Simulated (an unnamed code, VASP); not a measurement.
# SnGe in two plane-wave programs, part 2 of 2

Wanted: the spread between two codes on one cell, functional and k mesh. The cell is taken from a series of runs on this material, whose earlier steps may have relaxed, scaled, displaced or heated it; both programs get it as it stands.

VASP 6.6.1 and the unnamed code.

So far: The structure; VASP: zone-centre phonons, PBEsol.

## 3. The unnamed code: zone-centre phonons, PBEsol

Level of this step: the unnamed code beside VASP: Kohn-Sham DFT, plane waves, PBEsol (unnamed code).

The unnamed code runs on its PAW soft_1 files.

The same cell, functional, mesh and smearing now go to the unnamed code, which takes its cutoff from its data sets.

input.yaml

```yaml
crystal:
  lattice:
    - [4.5145205393, 0.0, 0.0]
    - [-2.2572602697, 3.7235137838, 0.0]
    - [0.0, 0.0, 25.3]
  atoms:
    - { symbol: Ge, position: [0.3307316103, 0.6614632205, 0.4087492548] }
    - { symbol: Sn, position: [0.6692683897, 0.3385367795, 0.3817645792] }
  periodic: [true, true, false]
kpoints:
  mp_grid: { grid: [9, 9, 1] }
hamiltonian:
  xc: pbesol
  pseudopotentials: { kind: paw, paw: { folder: soft_1 }, xc_functional: pbe }
scf:
  occupations: { method: gaussian, width: 0.01 }
output:
  eigenvalues: true
phonons:
  method: dfpt
```

On the command line:

```console
> dft run input.yaml --threads 4 --pin off --max-ram 16384MiB --backend cpu --events-out ev --progress --plain --runs-dir out
```

Numbers of over 12 decimals in the logs are rounded to 6 here.

Log:

```text
zone centre: on kpoints.mp_grid the ground state, and the responses unless they are solved on pairs of k-points, stand on 25 of the mesh's 81 k-points, reduced under 2 symmetry operations, with k and −k counted as one. Each operation leaves every solved displacement unchanged or reverses it
Engine: dft, aarch64-unknown-linux-gnu
Pseudopotentials: kind: paw
Pseudopotential: Ge, paw, valence charge 14, recommended cutoff 420 eV (normal), soft_1/Ge.paw
Pseudopotential: Sn, paw, valence charge 14, recommended cutoff 420 eV (normal), soft_1/Sn.paw
Functional definition: PBEsol
  exchange = pbesol_x
  correlation = pbesol_c
Crystal: 2 atoms, lattice volume = 425.290 Å³
Basis set: ecut = 420 eV, 8319 PW (Γ), exchange–correlation on 64×64×360 points (8 copies of the dense FFT grid, shifted against one another)
Bands: 18, of which v1, the nominal top of the filled ones, is band 14 counted from 1 (13 counted from 0)
Symmetry: 2 space group operations
k-points: 25 of 81 (time reversal used)
Non-local potential: Ge, projectors of the file, l = 0: 2, l = 1: 2, l = 2: 3, l = 3: 1
Non-local potential: Sn, projectors of the file, l = 0: 2, l = 1: 2, l = 2: 2, l = 3: 1
PAW form: soft (Blöchl's): semilocal exchange-correlation on the pseudo side does not see the compensation charge
PAW frozen core: Ge, regenerated for the run's functional, and the local potential with it (the file was generated under x = pbe(κ = 0.804, μ = 0.219515), c = pbe(β = 0.066725))
PAW frozen core: Sn, regenerated for the run's functional, and the local potential with it (the file was generated under x = pbe(κ = 0.804, μ = 0.219515), c = pbe(β = 0.066725))
PAW one-centre angular grid: Ge, 590 points (default); XC on 64 Gauss nodes
PAW one-centre angular grid: Sn, 590 points (default); XC on 64 Gauss nodes
Initial density: superposition of atomic densities (neutral atoms: chi_scale 0, normalization atom)
Initial wavefunctions: pseudopotential atomic-orbital guess
Functional: x = pbesol(κ = 0.804, μ = 0.123457), c = pbesol(β = 0.046)
iter 1 solved again at ethr=2.31e-3 eV; its pass at ethr=3.10e-3 eV (dr2=6.47e-1 eV) is discarded
SCF iter   1: F=—  HF=-10202.310087 eV  |F-HF|=—  |Δ(HF+E_count)|=         —  Δρ=9.51e-3  dr2=6.58e-1  ethr=2.31e-3  ⟨swp⟩=1.0  Hψ=3973  notcnv=0
preconditioner: auto → LDOS  [insulator: Δε(μ)=0.490 eV  Ē_g=7.915 eV  σ=0.010 eV  W_gap=0.50  n_scr=38 (ndim 8)  ℏωp=5.1 eV  f_vac=0.783  D(μ)=2.79/eV (n_scr^D=8)  ε∞_Penn≈1.4  β→1.0]
SCF iter   2: F=—  HF=-10202.166298 eV  |F-HF|=—  |Δ(HF+E_count)|=   1.44e-1  Δρ=4.24e-3  dr2=1.78e-1  ethr=2.31e-3  ⟨swp⟩=5.5  Hψ=1210  notcnv=0  defer=1
SCF iter   3: F=—  HF=-10202.133167 eV  |F-HF|=—  |Δ(HF+E_count)|=   3.31e-2  Δρ=1.15e-3  dr2=9.23e-3  ethr=6.36e-4  ⟨swp⟩=4.0  Hψ=1082  notcnv=0
SCF iter   4: F=—  HF=-10202.131855 eV  |F-HF|=—  |Δ(HF+E_count)|=   1.31e-3  Δρ=4.08e-4  dr2=1.23e-3  ethr=3.30e-5  ⟨swp⟩=4.4  Hψ=1118  notcnv=0
SCF iter   5: F=—  HF=-10202.131956 eV  |F-HF|=—  |Δ(HF+E_count)|=   1.00e-4  Δρ=1.61e-4  dr2=1.95e-4  ethr=4.39e-6  ⟨swp⟩=4.0  Hψ=1034  notcnv=0
SCF iter   6: F=—  HF=-10202.131944 eV  |F-HF|=—  |Δ(HF+E_count)|=   1.19e-5  Δρ=5.79e-5  dr2=1.55e-5  ethr=6.96e-7  ⟨swp⟩=3.1  Hψ=1002  notcnv=0
SCF iter   7: F=—  HF=-10202.131955 eV  |F-HF|=—  |Δ(HF+E_count)|=   1.13e-5  Δρ=1.64e-5  dr2=1.87e-6  ethr=5.52e-8  ⟨swp⟩=2.9  Hψ=955  notcnv=0
SCF iter   8: F=—  HF=-10202.131984 eV  |F-HF|=—  |Δ(HF+E_count)|=   2.86e-5  Δρ=6.40e-6  dr2=1.92e-7  ethr=6.66e-9  ⟨swp⟩=3.0  Hψ=960  notcnv=0
SCF iter   9: F=—  HF=-10202.131984 eV  |F-HF|=—  |Δ(HF+E_count)|=   3.24e-7  Δρ=1.50e-6  dr2=1.12e-8  ethr=6.85e-10  ⟨swp⟩=2.6  Hψ=859  notcnv=0
SCF iter  10: F=—  HF=-10202.131984 eV  |F-HF|=—  |Δ(HF+E_count)|=   6.15e-8  Δρ=4.21e-7  dr2=1.83e-9  ethr=4.00e-11  ⟨swp⟩=3.3  Hψ=919  notcnv=0
SCF iter  11: F=—  HF=-10202.131984 eV  |F-HF|=—  |Δ(HF+E_count)|=   4.70e-9  Δρ=1.41e-7  dr2=1.37e-10  ethr=6.55e-12  ⟨swp⟩=2.4  Hψ=817  notcnv=0
SCF iter  12: F=—  HF=-10202.131984 eV  |F-HF|=—  |Δ(HF+E_count)|=   1.48e-9  Δρ=5.72e-8  dr2=4.87e-11  ethr=1.00e-12  ⟨swp⟩=3.5  Hψ=797  notcnv=0
SCF iter  13: F=-10202.131984 eV  HF=-10202.131984 eV  |F-HF|=1.49e-10  |Δ(HF+E_count)|=  1.95e-10  Δρ=2.27e-8  dr2=3.78e-12  ethr=1.00e-12  ⟨swp⟩=9.3  Hψ=2970  notcnv=0
SCF 1 converged in 13 iterations: F = -10202.131984 eV  dr2 = 3.78e-12
  greatest PAW one-centre occupation: 0.998 electrons in one spin orbital (limit 2), on the Ge atom at site 0 (counted from 0), in its partial waves of l = 2
DFPT response loops at Γ: preconditioner auto → none (partly filled bands, converged f_vac=0.797); β = 0.50; Broyden in place of MSR1
SCF converged after 13 iterations
Free energy (F): -10202.131984 eV
Harris-Foulkes:  -10202.131984 eV  (|F-HF|=1.49e-10)
Internal energy: -10202.131845 eV  (E = F + TS)
E sigma→0 (E₀):  -10202.131915 eV
Entropy (-TS):   -0.000139 eV (-0.070 meV/atom)
Fermi energy:    -4.506307 eV
--- Per-component energies (eV) ---
  E_band       = -616.633507
  E_kinetic    = 258.377852
  E_local      = -27217.773966  (includes V_loc(G=0)·N_el)
  E_nonlocal   = 363.858508
  E_hartree    = 13366.008267
  E_xc         = -193.911263
  E_vxc        = -142.873251  (∫ρ·V_xc dr)
  E_paw        = -6265.452062  (= ΣΔE_a)
  E_vpaw       = -610.239426  (= ΣTr[D̂ρ^β])
  E_aug_tail   = 0.000308  (compensation charges beyond the density's cutoff)
  E_ewald      = 9485.557734
  E_core_change = 1.202777  (= ΣΔE_core)
  E_smearing   = -0.000139  (= −TS)
  E_closure    = 0.000000  (closes the sum)
  Σ components = -10202.131984   (vs F -10202.131984, Δ=0.00e0)
--- Band table (eV; the first three rows and the last of 25) ---
  k-point 0: bands = [... 10 lower, -14.6791, -7.6737, -5.1191, -4.7920, -4.5980, -2.0361 (-2.0361°), -1.0776, -0.8853]
  k-point 1: bands = [... 10 lower, -14.5595, -7.8708, -5.8698, -5.3619, -3.4963, -2.0102, -1.0315, -0.6324]
  k-point 2: bands = [... 10 lower, -14.2070, -8.7473, -6.2040, -5.8450, -3.2582, -2.1111, -0.4720, 0.2923]
  k-point 24: bands = [... 10 lower, -13.4586, -10.4534, -6.9527, -5.5879, -3.1631, -0.8055, -0.2266, 0.4790]
  ° read free of the cell's end (the report's vacuum.weakly_bound_levels)
--- Phonons (Γ-DFPT): 6 representative perturbations + reference, on 25 of 81 k-points (Σ response iterations 29) ---
  k mesh reduced under 2 symmetry operations, with k and −k counted as one. Each operation leaves every solved displacement unchanged or reverses it
  ASR residual: 7.575e-5 → 0.000e0 eV/Å²; symmetrization residual: 1.510e-5 eV/Å²
  ASR residual per site (eV/Å²): 2.16e-5 7.58e-5
  Γ frequencies (cm⁻¹): 0.00 0.00 0.00 135.25 220.50 227.42
  non-analytic LO–TO correction: not included (Born effective charges unavailable; polar crystals: no LO–TO splitting at Γ)
```

Elapsed: 49 s, on 4 threads of Arm Neoverse V1, shared host; peak memory 1.2 GiB.

The column dr2 measures how far the density is from self-consistency, as an energy; F and HF (Harris–Foulkes) agree once it is small.

## 4. Comparison

Known differences besides the potentials themselves: the unnamed code cuts the interaction across the vacuum, VASP repeats the sheet without a dipole correction; the cutoff is 420 eV in the unnamed code and 500 eV in VASP; the unnamed code makes its cores anew for this functional, VASP keeps those of its PBE data sets. Total energies have different zeros and are not compared.

Both answers:

```
             quantity  unnamed  VASP  difference
optical mode 1 (cm⁻¹)   135.2  135.4     -0.11 %
optical mode 2 (cm⁻¹)   220.5  220.2     +0.16 %
optical mode 3 (cm⁻¹)   227.4  227.4     +0.00 %
```

Modes are paired by rising frequency, not by their patterns, so a pair may set unlike modes beside each other; they are those without the splitting of longitudinal modes. Where the cell holds vacuum, a pressure given here is an average over it and none of the material.

## 5. Summary of results

```json
{
 "r.m.s. difference of the optical zone-centre modes, each program's sorted by frequency (zone-centre phonons, PBEsol)": "0.22 cm⁻¹"
}
```

In words: The r.m.s. difference of the optical zone-centre modes, each program's sorted by frequency is 0.22 cm⁻¹ (zone-centre phonons, PBEsol). Such differences can come from data sets, numerical settings and the points named under the comparisons, not from the functional's error against experiment.

[Lines on the potential files, build, host, timing and source positions are cut from VASP's logs without a mark.]

[Logs are printed without paths, hosts, clocks, repeated set-up lines and the standing remarks that a program may print on its own settings, such as how far it seeks lower states.]

[Hosts, paths, dates, database ids (printed as entryN), source tags and the programs' standing remarks are cut or masked in the printed files.]

[VASP runs that did not converge can be left out without a line of their own.]
